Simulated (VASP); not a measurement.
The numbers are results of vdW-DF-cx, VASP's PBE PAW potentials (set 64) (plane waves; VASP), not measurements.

The input files of a VASP run:

**KPOINTS**
```
Automatic mesh
0
Gamma
9 9 9
0 0 0
```

INCAR:
```
SYSTEM  =  EuO
PREC  =  Accurate; ENCUT  =  520; LREAL  =  .False.
LASPH  =  .True.
EDIFF  =  1E-7; NELM  =  100; ALGO  =  Normal
LMAXMIX  =  6
ISMEAR  =  0; SIGMA  =  0.05
GGA  =  CX; LUSE_VDW  =  .True.; AGGAC  =  0.0
ISIF  =  2
LWAVE  =  .False.; LCHARG  =  .False.
```

**POSCAR**
```
EuO
1
    0.0000000000     2.4061968668     2.4061968668
    2.4061968668     0.0000000000     2.4061968668
    2.4061968668     2.4061968668     0.0000000000
Eu O
1 1
Direct
  0.0000000000   0.0000000000   0.0000000000
  0.5000000000   0.5000000000   0.5000000000
```

POTCAR, in this order: Eu_2 O (PBE.64 set). Program: vasp_std.

Output

File OSZICAR:
```
       N       E                     dE             d eps       ncg     rms          rms(c)
DAV:   1     0.103772445741E+03    0.10377E+03   -0.63322E+03   794   0.124E+03
DAV:   2    -0.266030007734E+01   -0.10643E+03   -0.10117E+03  1124   0.339E+02
DAV:   3    -0.113085797196E+02   -0.86483E+01   -0.85103E+01  1191   0.102E+02
DAV:   4    -0.114353508733E+02   -0.12677E+00   -0.12652E+00  1257   0.108E+01
DAV:   5    -0.114357238257E+02   -0.37295E-03   -0.37284E-03  1097   0.536E-01    0.206E+01
DAV:   6    -0.963710753346E+01    0.17986E+01   -0.11710E+01  1230   0.308E+01    0.202E+01
DAV:   7    -0.957293930958E+01    0.64168E-01   -0.40906E-01  1173   0.643E+00    0.121E+01
DAV:   8    -0.957989214556E+01   -0.69528E-02   -0.82442E-02  1191   0.373E+00    0.393E-01
DAV:   9    -0.957953859757E+01    0.35355E-03   -0.30422E-03  1228   0.519E-01    0.161E-01
DAV:  10    -0.957977593142E+01   -0.23733E-03   -0.60905E-04  1104   0.290E-01    0.495E-02
DAV:  11    -0.957977554576E+01    0.38566E-06   -0.38905E-05  1242   0.780E-02    0.151E-02
DAV:  12    -0.957977668233E+01   -0.11366E-05   -0.15766E-05   930   0.387E-02    0.305E-03
DAV:  13    -0.957977668186E+01    0.47589E-09   -0.97751E-07  1154   0.115E-02
   1 F= -.95797767E+01 E0= -.95797767E+01  d E =-.691174E-19
```

OUTCAR:
```
------------------------ aborting loop because EDIFF is reached ----------------------------------------
  FORCE on cell =-STRESS in cart. coord.  units (eV):
  Direction    XX          YY          ZZ          XY          YZ          ZX
  --------------------------------------------------------------------------------------
  Total        1.5648158      1.5648158      1.5648158      0.0000000     -0.0000000      0.0000000
  in kB       89.9809014     89.9809014     89.9809014      0.0000000     -0.0000000      0.0000000
  external PRESSURE =      89.9809014 kB  Pullay stress =       0.0000000 kB
  volume of cell :       27.86
      direct lattice vectors                 reciprocal lattice vectors
     0.000000000  2.406196867  2.406196867    -0.207796796  0.207796796  0.207796796
     2.406196867  0.000000000  2.406196867     0.207796796 -0.207796796  0.207796796
     2.406196867  2.406196867  0.000000000     0.207796796  0.207796796 -0.207796796
  FREE ENERGIE OF THE ION-ELECTRON SYSTEM (eV)
  ---------------------------------------------------
  free  energy   TOTEN  =        -9.5797766819 eV

  energy  without entropy=       -9.5797766819  energy(sigma->0) =       -9.57977668
```
(Selected blocks of OUTCAR.)

**OUTCAR**
```
 val. band max:        2.1005203354   @ k =  -0.4444   0.4444   0.0000

 cond. band min:       4.4904142457   @ k =   0.4444   0.4444   0.0000


 Fermi energy:         2.4023630769

 k-point     1 :       0.0000    0.0000    0.0000
  band No.  band energies     occupation
      1     -13.5568      2.00000
      2     -11.9107      2.00000
      3     -11.9107      2.00000
      4     -11.9107      2.00000
      5       1.8699      2.00000
      6       1.8699      2.00000
      7       1.8699      2.00000
      8       7.1749      0.00000
      9       8.0777      0.00000
     10       8.0777      0.00000
     11       8.0777      0.00000

 k-point     2 :       0.1111    0.0000    0.0000
  band No.  band energies     occupation
      1     -14.0446      2.00000
      2     -11.9280      2.00000
      3     -11.9280      2.00000
      4     -11.4942      2.00000
      5       1.4103      2.00000
      6       1.6083      2.00000
      7       1.6083      2.00000
      8       7.8567      0.00000
      9       7.9647      0.00000
     10       8.4003      0.00000
     11       8.4003      0.00000

 k-point     3 :       0.2222    0.0000    0.0000
  band No.  band energies     occupation
      1     -14.8598      2.00000
      2     -11.9708      2.00000
      3     -11.9708      2.00000
      4     -10.8589      2.00000
      5       0.4791      2.00000
      6       1.0288      2.00000
      7       1.0288      2.00000
      8       7.9771      0.00000
      9       9.3050      0.00000
     10       9.3050      0.00000
     11       9.4444      0.00000

 k-point     4 :       0.3333    0.0000    0.0000
  band No.  band energies     occupation
      1     -15.5415      2.00000
      2     -12.0180      2.00000
      3     -12.0180      2.00000
      4     -10.3779      2.00000
      5      -0.3772      2.00000
      6       0.4696      2.00000
      7       0.4696      2.00000
      8       8.4184      0.00000
      9      10.5592      0.00000
...
```

The 4f electrons are frozen in the core of the lanthanide potential, so 4f levels, which can set the real gap, and their magnetism are missing.

The compound is EuO in the rock salt structure. This cell is one point of a volume scan, at 0.94 of the reference volume.
